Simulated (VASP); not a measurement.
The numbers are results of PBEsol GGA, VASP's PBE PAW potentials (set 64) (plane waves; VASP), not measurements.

VASP ran on this input.

INCAR:
```
IBRION = 2
LMAXMIX = 6
SYSTEM = HgS
LREAL = .FALSE.
NSW = 40   ! most ionic steps
SIGMA = 0.1   ! width (eV)
ISMEAR = 1
PSTRESS = 200   ! kbar
LCHARG = .FALSE.
EDIFF = 1E-6   ! SCF stop (eV)
ISIF = 3   ! ions, shape and volume
EDIFFG = -0.02   ! ionic stop
NELM = 100
LWAVE = .FALSE.
GGA = PS   ! PBEsol
PREC = Accurate
ENCUT = 500   ! plane-wave cut-off (eV)
ALGO = Normal   ! blocked Davidson
LASPH = .TRUE.   ! aspherical one-centre terms
```

POSCAR:
```
HgS
1.0
  0.0000000000   2.7525903327   2.7525903327
  2.7525903327   0.0000000000   2.7525903327
  2.7525903327   2.7525903327   0.0000000000
Hg S
1 1
direct
  0.0000000000   0.0000000000   1.0000000000
  0.2500000000   0.2500000000   0.2500000000
```

### KPOINTS
```
Automatic mesh
0
Gamma
11 11 11
0 0 0
```

POTCAR, in this order: Hg S (PBE.64 set). Program: vasp_std.

Output of the run:

OSZICAR:
```
       N       E                     dE             d eps       ncg     rms          rms(c)
DAV:   1     0.116076485825E+03    0.11608E+03   -0.90619E+03  1480   0.126E+03
DAV:   2    -0.795529061529E+00   -0.11687E+03   -0.11067E+03  1646   0.294E+02
DAV:   3    -0.523345097117E+01   -0.44379E+01   -0.44199E+01  1786   0.596E+01
DAV:   4    -0.526579030534E+01   -0.32339E-01   -0.32332E-01  1606   0.526E+00
DAV:   5    -0.526621850348E+01   -0.42820E-03   -0.42819E-03  1741   0.605E-01    0.171E+01
DAV:   6    -0.482422895334E+01    0.44199E+00   -0.91633E-01  2150   0.161E+01    0.120E+01
DAV:   7    -0.480407038020E+01    0.20159E-01   -0.25284E-01  1506   0.455E+00    0.364E+00
DAV:   8    -0.479893556379E+01    0.51348E-02   -0.37381E-02  1571   0.300E+00    0.367E-01
DAV:   9    -0.479862868064E+01    0.30688E-03   -0.32496E-03  1661   0.904E-01    0.966E-02
DAV:  10    -0.479864159898E+01   -0.12918E-04   -0.13173E-04  1616   0.126E-01    0.417E-02
DAV:  11    -0.479864936871E+01   -0.77697E-05   -0.28122E-05  1581   0.760E-02    0.144E-02
DAV:  12    -0.479864791361E+01    0.14551E-05   -0.68853E-06  1661   0.434E-02    0.461E-03
DAV:  13    -0.479864824896E+01   -0.33534E-06   -0.11191E-06   853   0.840E-03
   1 F= 0.40819076E+00 E0= 0.40813364E+00  d E =0.408191E+00
```

### OUTCAR
```
------------------------ aborting loop because EDIFF is reached ----------------------------------------
  FORCE on cell =-STRESS in cart. coord.  units (eV):
  Direction    XX          YY          ZZ          XY          YZ          ZX
  --------------------------------------------------------------------------------------
  Total        5.1902723      5.1902723      5.1902723     -0.0000000      0.0000000      0.0000000
  in kB      199.3636553    199.3636553    199.3636553     -0.0000000      0.0000000      0.0000000
  external PRESSURE =      -0.6363447 kB  Pullay stress =     200.0000000 kB
  volume of cell :       41.71
      direct lattice vectors                 reciprocal lattice vectors
     0.000000000  2.752590333  2.752590333    -0.181647081  0.181647081  0.181647081
     2.752590333  0.000000000  2.752590333     0.181647081 -0.181647081  0.181647081
     2.752590333  2.752590333  0.000000000     0.181647081  0.181647081 -0.181647081
  FREE ENERGIE OF THE ION-ELECTRON SYSTEM (eV)
  ---------------------------------------------------
  free  energy   TOTEN  =        -4.7986482490 eV

  energy  without entropy=       -4.7988196061  energy(sigma->0) =       -4.79870537
  enthalpy is  TOTEN    =         0.4081907584 eV   P V=        5.2068390074

 reached required accuracy - stopping structural energy minimisation
```
(Selected blocks of OUTCAR.)

The structure was generated: HgS was put into the zinc blende type (F-43m), which need not be its known phase. It was relaxed first under an external pressure of 20 GPa.
